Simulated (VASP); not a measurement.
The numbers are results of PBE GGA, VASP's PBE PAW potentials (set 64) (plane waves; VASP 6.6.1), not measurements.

VASP input:

### POSCAR
```
Cu3Au(111) slab
1
    5.3459400084     0.0000000000     0.0000000000
   -2.6729695002     4.6297194613     0.0000000000
    0.0000000000     0.0000000000    30.3978974410
Cu Au
21 7
Direct
  0.5047033703   0.4952966297   0.2855573751
  0.5047033703   0.0094067406   0.2855573751
  0.9905932594   0.4952966297   0.2855573751
  0.8333121474   0.1666878526   0.3560763857
  0.8333121474   0.6666252948   0.3560763857
  0.3333747052   0.1666878526   0.3560763857
  0.1660657371   0.8339342629   0.4279707136
  0.1660657371   0.3321304742   0.4279707136
  0.6678695258   0.8339342629   0.4279707136
  0.5000000000   0.5000000000   0.5000000000
  0.5000000000   0.0000000000   0.5000000000
  0.0000000000   0.5000000000   0.5000000000
  0.8339342629   0.1660657371   0.5720292864
  0.8339342629   0.6678695258   0.5720292864
  0.3321304742   0.1660657371   0.5720292864
  0.1666878526   0.8333121474   0.6439236143
  0.1666878526   0.3333747052   0.6439236143
  0.6666252948   0.8333121474   0.6439236143
  0.4952966297   0.5047033703   0.7144426249
  0.4952966297   0.9905932594   0.7144426249
  0.0094067406   0.5047033703   0.7144426249
  0.0000000000   0.0000000000   0.2826386726
  0.3333330000   0.6666670000   0.3566657805
  0.6666670000   0.3333330000   0.4280649821
  0.0000000000   0.0000000000   0.5000000000
  0.3333330000   0.6666670000   0.5719350179
  0.6666670000   0.3333330000   0.6433342195
  0.0000000000   0.0000000000   0.7173613274
```

**INCAR**
```
SYSTEM  =  Cu3Au(111) slab
PREC  =  Normal; ENCUT  =  400; LREAL  =  Auto
LASPH  =  .True.
EDIFF  =  1E-6; NELM  =  100; NELMIN  =  4
ALGO  =  Normal; LMAXMIX  =  6
ISMEAR  =  1; SIGMA  =  0.1
GGA  =  PE
LWAVE  =  .False.; LCHARG  =  .False.; LORBIT  =  11
LVHAR  =  .True.
DIPOL  =  0.5 0.5 0.5
LDIPOL  =  .True.; IDIPOL  =  3
```

File KPOINTS:
```
Automatic
0
gamma
6 6 1
```

POTCAR, in this order: Cu Au (PBE.64 set). Program: vasp_std. Read from the step before: WAVECAR.

Output of the run:

OSZICAR:
```
       N       E                     dE             d eps       ncg     rms          rms(c)
DAV:   1    -0.987885598828E+02   -0.98789E+02   -0.20725E-04  3512   0.436E-01    0.533E-02
DAV:   2    -0.987889655576E+02   -0.40567E-03   -0.15800E-03  3440   0.135E+00    0.127E-01
DAV:   3    -0.987884559320E+02    0.50963E-03   -0.77374E-04  3280   0.958E-01    0.112E-02
DAV:   4    -0.987884569754E+02   -0.10434E-05   -0.20654E-05  3136   0.100E-01    0.462E-03
DAV:   5    -0.987884572986E+02   -0.32325E-06   -0.63511E-06  2504   0.258E-02
   1 F= -.98788457E+02 E0= -.98787639E+02  d E =-.245380E-02
```

File OUTCAR:
```
------------------------ aborting loop because EDIFF is reached ----------------------------------------
  FORCE on cell =-STRESS in cart. coord.  units (eV):
  Direction    XX          YY          ZZ          XY          YZ          ZX
  --------------------------------------------------------------------------------------
  Total       -7.3439879     -7.3439867     -1.4715578     -0.0000008      0.0000000     -0.0000000
  in kB      -15.6394053    -15.6394026     -3.1337590     -0.0000017      0.0000000     -0.0000000
  external PRESSURE =     -11.4708556 kB  Pullay stress =       0.0000000 kB
  volume of cell :      752.35
      direct lattice vectors                 reciprocal lattice vectors
     5.345940008  0.000000000  0.000000000     0.187057842  0.107997884  0.000000000
    -2.672969500  4.629719461  0.000000000     0.000000000  0.215995809  0.000000000
     0.000000000  0.000000000 30.397897441     0.000000000  0.000000000  0.032897012
 POSITION                                       TOTAL-FORCE (eV/Angst)
 -----------------------------------------------------------------------------------
      1.37420      2.29308      8.68034        -0.006564      0.003790      0.007770
      2.67297      0.04355      8.68034        -0.000000     -0.007580      0.007770
      3.97174      2.29308      8.68034         0.006564      0.003790      0.007770
      4.00929      0.77172     10.82397         0.003632     -0.002097      0.003080
      2.67297      3.08629     10.82397         0.000000      0.004194      0.003080
      1.33665      0.77172     10.82397        -0.003632     -0.002097      0.003080
     -1.34130      3.86088     13.00941         0.000268     -0.000155     -0.000206
      0.00000      1.53767     13.00941         0.000000      0.000310     -0.000206
      1.34131      3.86088     13.00941        -0.000268     -0.000155     -0.000206
      1.33649      2.31486     15.19895         0.000000      0.000000      0.000000
      2.67297      0.00000     15.19895         0.000000      0.000000      0.000000
     -1.33648      2.31486     15.19895         0.000000      0.000000      0.000000
      4.01427      0.76884     17.38849        -0.000268      0.000155      0.000206
      2.67297      3.09205     17.38849        -0.000000     -0.000310      0.000206
      1.33166      0.76884     17.38849         0.000268      0.000155      0.000206
     -1.33631      3.85800     19.57392        -0.003632      0.002097     -0.003080
      0.00000      1.54343     19.57392        -0.000000     -0.004194     -0.003080
      1.33632      3.85800     19.57392         0.003632      0.002097     -0.003080
      1.29877      2.33664     21.71755         0.006564     -0.003790     -0.007770
      0.00000      4.58617     21.71755         0.000000      0.007580     -0.007770
     -1.29877      2.33664     21.71755        -0.006564     -0.003790     -0.007770
      0.00000      0.00000      8.59162         0.000000      0.000000     -0.002217
     -0.00000      3.08648     10.84189         0.000000      0.000000      0.018329
      2.67297      1.54324     13.01228         0.000000      0.000000      0.016846
      0.00000      0.00000     15.19895         0.000000      0.000000      0.000000
     -0.00000      3.08648     17.38562         0.000000      0.000000     -0.016846
      2.67297      1.54324     19.55601        -0.000000      0.000000     -0.018329
      0.00000      0.00000     21.80628         0.000000      0.000000      0.002217
 -----------------------------------------------------------------------------------
    total drift:                                0.000000      0.000000     -0.000000
  FREE ENERGIE OF THE ION-ELECTRON SYSTEM (eV)
  ---------------------------------------------------
  free  energy   TOTEN  =       -98.7884572986 eV

  energy  without entropy=      -98.7860034947  energy(sigma->0) =      -98.78763936

 total charge

# of ion       s       p       d       tot
------------------------------------------
    1        0.414   0.259   9.204   9.877
    2        0.414   0.259   9.204   9.877
    3        0.414   0.259   9.204   9.877
    4        0.401   0.322   9.205   9.928
    5        0.401   0.322   9.205   9.928
    6        0.401   0.322   9.205   9.928
    7        0.404   0.332   9.195   9.931
    8        0.404   0.332   9.195   9.931
    9        0.404   0.332   9.195   9.931
   10        0.401   0.328   9.197   9.926
   11        0.401   0.328   9.197   9.926
   12        0.401   0.328   9.197   9.926
   13        0.404   0.332   9.195   9.931
   14        0.404   0.332   9.195   9.931
   15        0.404   0.332   9.195   9.931
   16        0.401   0.322   9.205   9.928
   17        0.401   0.322   9.205   9.928
   18        0.401   0.322   9.205   9.928
   19        0.414   0.259   9.204   9.877
   20        0.414   0.259   9.204   9.877
   21        0.414   0.259   9.204   9.877
   22        0.660   0.323   8.688   9.671
   23        0.643   0.446   8.669   9.758
   24        0.643   0.453   8.662   9.757
   25        0.644   0.450   8.665   9.758
   26        0.643   0.453   8.662   9.757
   27        0.643   0.446   8.669   9.758
   28        0.660   0.323   8.688   9.671
--------------------------------------------------
tot         13.059   9.353 253.916 276.328
```
(Selected blocks of OUTCAR.)

The cell is a thin slab with vacuum, built from Cu3Au (L1_2): (111) face.
